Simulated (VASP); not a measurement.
VASP input:

### INCAR
```
SYSTEM = CdI2
PREC = Accurate
ENCUT = 400
EDIFF = 1E-6
NELM = 100
ALGO = Normal
LREAL = .FALSE.
LASPH = .TRUE.
ISMEAR = 0
SIGMA = 0.05
GGA = PE
LMAXMIX = 4
LWAVE = .FALSE.
LCHARG = .FALSE.
ISIF = 2
```

File KPOINTS:
```
k-points along high-symmetry lines
5
Line-mode
Reciprocal
  0.000000   0.000000   0.000000 ! GAMMA
  0.500000  -0.000000   0.000000 ! M

  0.500000  -0.000000   0.000000 ! M
  0.333333   0.333333   0.000000 ! K

  0.333333   0.333333   0.000000 ! K
  0.000000   0.000000   0.000000 ! GAMMA

  0.000000   0.000000   0.000000 ! GAMMA
  0.000000   0.000000   0.500000 ! A

  0.000000   0.000000   0.500000 ! A
  0.500000  -0.000000   0.500000 ! L

  0.500000  -0.000000   0.500000 ! L
  0.333333   0.333333   0.500000 ! H

  0.333333   0.333333   0.500000 ! H
  0.000000   0.000000   0.500000 ! A

  0.500000  -0.000000   0.500000 ! L
  0.500000  -0.000000   0.000000 ! M

  0.333333   0.333333   0.500000 ! H
  0.333333   0.333333   0.000000 ! K
```

POSCAR:
```
CdI2
1
    2.1624000000    -3.7453870000     0.0000000000
    2.1624000000     3.7453870000     0.0000000000
    0.0000000000     0.0000000000     6.9972000000
Cd I
1 2
Direct
  0.0000000000   0.0000000000   0.0000000000
  0.3333330000   0.6666670000   0.2490000000
  0.6666670000   0.3333330000   0.7510000000
```

POTCAR, in this order: Cd I (PBE.64 set). Program: vasp_std.

The run wrote:

**standard output**
```
 POSCAR found type information on POSCAR CdI
 POSCAR found :  2 types and       3 ions
 Reading from existing POTCAR
 Reading from existing POTCAR
 LDA part: xc-table for (Slater+PW92), standard interpolation
 POSCAR, INCAR and KPOINTS ok, starting setup
 WAVECAR not read
 entering main loop
       N       E                     dE             d eps       ncg     rms          rms(c)
DAV:   1     0.143333625382E+03    0.14333E+03   -0.10027E+04  1538   0.105E+03
DAV:   2     0.228436677423E+01   -0.14105E+03   -0.13859E+03  1889   0.253E+02
DAV:   3    -0.528183963869E+01   -0.75662E+01   -0.75537E+01  1802   0.619E+01
DAV:   4    -0.539430340176E+01   -0.11246E+00   -0.11245E+00  2317   0.685E+00
DAV:   5    -0.539476905685E+01   -0.46566E-03   -0.46565E-03  1926   0.446E-01    0.581E+00
DAV:   6    -0.500558321355E+01    0.38919E+00   -0.84299E-01  1610   0.887E+00    0.510E+00
DAV:   7    -0.497262003010E+01    0.32963E-01   -0.24231E-01  1693   0.307E+00    0.237E+00
DAV:   8    -0.497319830008E+01   -0.57827E-03   -0.26538E-02  1657   0.189E+00    0.423E-01
DAV:   9    -0.497320173544E+01   -0.34354E-05   -0.35744E-03  1809   0.655E-01    0.112E-01
DAV:  10    -0.497320681313E+01   -0.50777E-05   -0.44609E-04  1591   0.226E-01    0.371E-02
DAV:  11    -0.497322617137E+01   -0.19358E-04   -0.50936E-05  1722   0.607E-02    0.188E-02
DAV:  12    -0.497322616692E+01    0.44442E-08   -0.26588E-06  1886   0.128E-02
   1 F= -.49732262E+01 E0= -.49732262E+01  d E =-.524971E-13
```

OUTCAR:
```
------------------------ aborting loop because EDIFF is reached ----------------------------------------
  FORCE on cell =-STRESS in cart. coord.  units (eV):
  Direction    XX          YY          ZZ          XY          YZ          ZX
  --------------------------------------------------------------------------------------
  Total        1.3034552      1.3034554      0.1147489      0.0000000      0.0000000     -0.0000000
  in kB       18.4255162     18.4255195      1.6220801      0.0000000      0.0000000     -0.0000000
  external PRESSURE =      12.8243719 kB  Pullay stress =       0.0000000 kB
  volume of cell :      113.34
      direct lattice vectors                 reciprocal lattice vectors
     2.162400000 -3.745387000  0.000000000     0.231224565 -0.133497553  0.000000000
     2.162400000  3.745387000  0.000000000     0.231224565  0.133497553  0.000000000
     0.000000000  0.000000000  6.997200000     0.000000000  0.000000000  0.142914309
  FREE ENERGIE OF THE ION-ELECTRON SYSTEM (eV)
  ---------------------------------------------------
  free  energy   TOTEN  =        -4.9732261669 eV

  energy  without entropy=       -4.9732261669  energy(sigma->0) =       -4.97322617
```
(Selected blocks of OUTCAR.)

Read input and log: which fault does this run have?
(A) ENCUT is too low for a cell relaxation, so Pulay stress biases the volume
(B) a line-mode KPOINTS file was used for a self-consistent run
(C) ICHARG = 11 asks for a fixed density, but there is no CHGCAR
(D) fractional coordinates stand under the word Cartesian

B, a line-mode KPOINTS file was used for a self-consistent run. The run ends without an error. Against the sound run, the energy per atom (σ→0) rises by 0.181 eV/atom; the pressure rises by 1.39 GPa.

To mend it, correct KPOINTS.
KPOINTS:
```
Automatic mesh
0
Gamma
5 5 3
0 0 0
```
The mended run (PBE GGA, plane waves, VASP's PBE PAW potentials (set 64)) converges, and its OSZICAR ends with
```
   1 F= -.55170062E+01 E0= -.55170062E+01  d E =-.302269E-11
```

The compound is CdI2 in the 1T layered structure. The cell was not relaxed at this level.
